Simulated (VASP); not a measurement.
All values below come from PBEsol GGA, VASP's PBE PAW potentials (set 64) (plane waves; VASP).

Gaps are without spin-orbit coupling.

Question: Order these relaxed crystals by band gap, smallest first: AlGa3N4, P-43m (215); AlN, F-43m (216); SnS2, P-3m1 (164); CsCl, Pm-3m (221).

Answer: SnS2, P-3m1 (164) (1.41 eV), AlGa3N4, P-43m (215) (2.31 eV), AlN, F-43m (216) (3.18 eV), CsCl, Pm-3m (221) (5.21 eV)
